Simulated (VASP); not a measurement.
Here is the system:

```xyz
2
Lattice="3.2337 0.0000 0.0000 -1.6169 2.8005 0.0000 0.0000 0.0000 3.1807" Properties=species:S:1:pos:R:3 pbc="T T T"
Mo     0.0000     0.0000     0.0000
P      0.0000     1.8670     1.5903
```

These are r2SCAN meta-GGA, VASP's PBE PAW potentials (set 64) (plane waves; VASP) values and carry that method's errors. Numerical set-up: 400 eV cut-off, 15×15×13 Γ-centred mesh, tetrahedra with Blöchl corrections, potentials Mo_sv P.

What does the run give for the energy per atom (σ→0), band gap (over mesh and band path) with the smallest direct gap where there is one?

```json
{
 "band gap (over mesh and band path)": "none (metal, semimetal or under 0.01 eV)",
 "energy per atom (σ→0)": "-1759.0 kJ/mol of atoms"
}
```

The absolute energy has meaning only against runs of the same code, potentials and settings.

The structure comes from a computed database's MoP entry (P-6m2); how it stands against other phases isn't given here. It was relaxed first. The electron count is odd and the run is not spin-polarised, which forces a metal.
